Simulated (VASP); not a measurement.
# SO₂F₂: convergence, self-consistent run

SO₂F₂, molecule in box, 5 atoms in the cell. PBE; PAW potentials O, S, F (PBE set). VASP 6.6.1. The cell is changed on purpose: last atom moved by 0.04 Å along z.

Wanted: energy within 0.5 meV/atom.

What the run is for: energy; Accuracy asked: tight.

POSCAR:
```
SO2F2
1.0
   12.0000000000      0.0000000000      0.0000000000
    0.0000000000     12.0000000000      0.0000000000
    0.0000000000      0.0000000000     12.0000000000
O S F
2 1 2
Direct
    0.4692041700      0.4676750000      0.5969625000
    0.5956875000      0.4084166700      0.4435958300
    0.5074625000      0.4721916700      0.4864791700
    0.4064791700      0.4579666700      0.4087041700
    0.5289375000      0.5950833300      0.4600375000
```

The series start from Plane-wave cutoff (eV): 520; Precision mode (PREC): Accurate; Electronic threshold (eV): 1e-6; Bands in all (NBANDS): 29; Aspherical gradient terms in the spheres (LASPH): yes; Projection operators (LREAL): Auto, ROPT -0.00025; Electronic algorithm: ALGO=Normal; Support grid and gradient cutoff: ADDGRID=False GGA_COMPAT=False; Placing of the Fermi level (EFERMI): EFERMI=MIDGAP; Density mixing: defaults. Each series keeps the choices made before it, and each single choice may use up half of a tolerance.

## Plane-wave cutoff (eV)

| Plane-wave cutoff (eV) | Energy less reference (meV/atom) | SCF iterations | Time (s) |
|---|---|---|---|
| 400 | -4.08 | 27 | 68 |
| 460 | 7.53 | 27 | 81 |
| 520 | 7.48 | 27 | 136 |
| 600 | 4.25 | 27 | 135 |
| 720 (reference) | 0.00 | 27 | 202 |

Chosen: 720; the next looser run is off by more than half of the tolerance, so convergence isn't shown beyond this value.

## Precision mode (PREC)

| Precision mode (PREC) | Energy less reference (meV/atom) | SCF iterations | Time (s) |
|---|---|---|---|
| SingleN | -0.62 | 27 | 37 |
| Normal | 0.01 | 27 | 78 |
| Accurate (reference) | 0.00 | 27 | 202 |

Chosen: Normal, the loosest value from which every tighter one stays within half of the tolerance.

## Electronic threshold (eV)

| Electronic threshold (eV) | Energy less reference (meV/atom) | SCF iterations | Time (s) |
|---|---|---|---|
| 0.001 | 1.36 | 13 | 32 |
| 0.0001 | 0.02 | 21 | 53 |
| 1e-5 | 0.00 | 24 | 75 |
| 1e-6 | 0.00 | 27 | 78 |
| 1e-7 | 0.00 | 30 | 77 |
| 1e-8 (reference) | 0.00 | 31 | 81 |

Chosen: 0.0001.

## Bands in all (NBANDS)

| Bands in all (NBANDS) | Energy less reference (meV/atom) | SCF iterations | Time (s) |
|---|---|---|---|
| 17 | -0.01 | 22 | 43 |
| 18 | 0.00 | 21 | 40 |
| 20 | 0.00 | 21 | 41 |
| 22 | 0.00 | 21 | 42 |
| 29 | 0.00 | 21 | 53 |
| 42 (reference) | 0.00 | 21 | 58 |

Chosen: 17.

## Aspherical gradient terms in the spheres (LASPH)

| Aspherical gradient terms in the spheres (LASPH) | Energy less reference (meV/atom) | SCF iterations | Time (s) |
|---|---|---|---|
| yes | 0.00 | 22 | 43 |
| no | 4.44 | 22 | 48 |

Chosen: yes; no other choice that stays within half of the tolerance saves 30 % of the time.

## Projection operators (LREAL)

| Projection operators (LREAL) | Energy less reference (meV/atom) | SCF iterations | Time (s) |
|---|---|---|---|
| Auto, ROPT -0.005 | -12.64 | 22 | 46 |
| Auto, ROPT -0.002 | -2.74 | 22 | 43 |
| Auto, ROPT -0.001 | 0.05 | 22 | 39 |
| Auto, ROPT -0.0005 | -0.04 | 22 | 44 |
| Auto, ROPT -0.00025 | -0.51 | 22 | 43 |
| Auto, ROPT -0.0001 | -0.11 | 22 | 45 |
| False (reference) | 0.00 | 22 | 41 |

Chosen: Auto, ROPT -0.0001.

## Electronic algorithm

| Electronic algorithm | Energy less reference (meV/atom) | SCF iterations | Time (s) |
|---|---|---|---|
| ALGO=Normal | 0.00 | 22 | 45 |
| ALGO=Fast | 0.03 | 21 | 42 |
| ALGO=VeryFast | no result | 120 | 322 |
| ALGO=All ISEARCH=1 | -0.01 | 21 | 53 |
| ALGO=All ISEARCH=0 | -0.01 | 21 | 63 |
| ALGO=Damped TIME=0.4 | 0.00 | 30 | 56 |
| ALGO=Damped TIME=0.1 | 0.03 | 49 | 100 |
| ALGO=Old Fast | 0.04 | 20 | 46 |

Chosen: ALGO=Normal.

## Support grid and gradient cutoff

| Support grid and gradient cutoff | Energy less reference (meV/atom) | SCF iterations | Time (s) |
|---|---|---|---|
| ADDGRID=False GGA_COMPAT=False | 0.00 | 22 | 45 |
| ADDGRID=True GGA_COMPAT=False | 0.00 | 22 | 81 |
| ADDGRID=False GGA_COMPAT=True | -0.01 | 21 | 39 |

Chosen: ADDGRID=False GGA_COMPAT=False.

## Placing of the Fermi level (EFERMI)

| Placing of the Fermi level (EFERMI) | Energy less reference (meV/atom) | SCF iterations | Time (s) |
|---|---|---|---|
| EFERMI=MIDGAP | 0.00 | 22 | 45 |
| EFERMI=LEGACY | 0.00 | 22 | 48 |

Chosen: EFERMI=MIDGAP.

## Density mixing

| Density mixing | Energy less reference (meV/atom) | SCF iterations | Time (s) |
|---|---|---|---|
| defaults | 0.00 | 22 | 45 |
| AMIN=0.01 | 0.00 | 23 | 44 |
| AMIX=0.2 AMIN=0.01 | 0.02 | 25 | 48 |
| BMIX=3.0 AMIN=0.01 | 0.11 | 38 | 73 |
| AMIX=0.1 BMIX=0.0001 | -0.01 | 19 | 38 |
| WC=0 | 0.02 | 22 | 44 |
| AMIX=0.6 | 0.03 | 20 | 43 |
| AMIX=0.1 | -0.01 | 19 | 38 |

Chosen: defaults.

## All choices together

| Input | Energy less reference (meV/atom) | Time (s) |
|---|---|---|
| the program's defaults (naive) | -0.49 | 21 |
| chosen settings | -0.10 | 45 |
| reference settings throughout | 0.00 | 262 |

The chosen settings stay within the tolerance of the reference run, but the reference itself isn't shown to be converged in: Plane-wave cutoff (eV).

## The input

INCAR:
```
SYSTEM = SO2F2
GGA      = PE             ! functional
ISMEAR   = 0              ! smearing method
SIGMA    = 0.03           ! smearing width, eV
LWAVE    = .False.        ! write WAVECAR
LCHARG   = .False.        ! write CHGCAR
ISIF     = 0              ! what is computed and relaxed
PREC     = Normal         ! precision mode
LASPH    = .True.         ! aspherical terms in the spheres
LREAL    = Auto         
ALGO     = Normal         ! electronic algorithm
EDIFF    = 1E-4           ! SCF threshold, eV
NELM     = 120            ! most SCF steps
GGA_COMPAT= .False.      
ENCUT    = 720            ! plane-wave cutoff, eV
EFERMI   = MIDGAP       
NELMDL   = -8           
NBANDS   = 17             ! bands
ROPT     = -0.0001 -0.0001 -0.0001
ADDGRID  = .False.       
```

KPOINTS:
```
k-points
0
Gamma
  1 1 1
```

Commands:
```
cat potpaw_PBE.64/O/POTCAR potpaw_PBE.64/S/POTCAR potpaw_PBE.64/F/POTCAR > POTCAR
mpirun -np 1 vasp_gam > vasp.out
```

The naive input happens to agree within the tolerance here, in 21 s.

The chosen input took VASP 6.6.1 45 s on 1 core (Intel Xeon 6975P-C (Granite Rapids)), a shared host.

## An input that fails: too few electronic steps

The electronic loop stops at its limit of 6 steps.

Changes against the starting input:
```
- NELM = 120
+ NELM = 6
```
